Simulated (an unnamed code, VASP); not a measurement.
# Two plane-wave programs on TaTl

```
Ta Tl
1.0
     3.62212    0.00000    0.00000
     0.00000    3.62212    0.00000
     0.00000    0.00000    3.62212
Ta Tl
1 1
Direct
  0.00000 0.00000 0.00000
  0.50000 0.50000 0.50000
```

The cell was built by a generator and needn't be a form met in nature.

Alike in both runs: task relaxation of cell and atoms; functional LDA; k mesh 5 × 5 × 5; occupations fermi-dirac, width 0.05 eV; no spin polarisation.

```csv
,VASP,unnamed code
version,VASP 6.6.1,unnamed code
potentials or method,"VASP PAW LDA potentials, release 64 (Ta_pv, Tl_d)",unnamed-code PAW
plane-wave cutoff (eV),600,420
valence electrons in the cell,24,26
```

VASP gave:

```
gap on the k mesh at the Fermi level, each at its own relaxed structure (eV) : none
relaxed volume (Å³/atom)                                                     : 19.18
relaxed cell length with the largest relative difference (Å)                 : 3.373
energy change over the relaxation (meV/atom)                                 : -347
```

**Question.** Which values does the unnamed code return?

**Answer.** gap on the k mesh at the Fermi level, each at its own relaxed structure (eV): none; relaxed volume (Å³/atom): 19.11; relaxed cell length with the largest relative difference (Å): 3.368; energy change over the relaxation (meV/atom): -359.

A gap of «none» marks a metal or a gap that the smearing closes. The two sets of potentials don't hold the same shells in valence.

Caveats: the volume moved by over 15 %; the plane-wave basis is chosen anew once the cell has moved, so the energies of steps on either side of that aren't comparable (unnamed code); the PAW data sets come from PBE, with cores solved anew for the run's functional, which leaves a small shift of forces and pressure (unnamed code). The runs have no spin-orbit coupling, so splittings on Ta, Tl are missing.

Run times:

|  | VASP | unnamed code |
| --- | --- | --- |
| wall time | not given | 2.6 s |
| run on | 1 core | 2 threads |
| processor | Intel Xeon 6975P-C (Granite Rapids) | Arm Neoverse V1 |
| launch command | `mpirun -np 1 vasp_std > vasp.out` | `dft run input.yaml --threads 2 --pin off --max-ram 5632MiB --backend cpu --events-out ev --progress --plain --runs-dir out` |

Each time is that of a single run on a host shared with other jobs, which can slow it. The unnamed code's time covers its whole relaxation, of 6 steps. The unnamed code was a development build. These times show the scale of the cost.
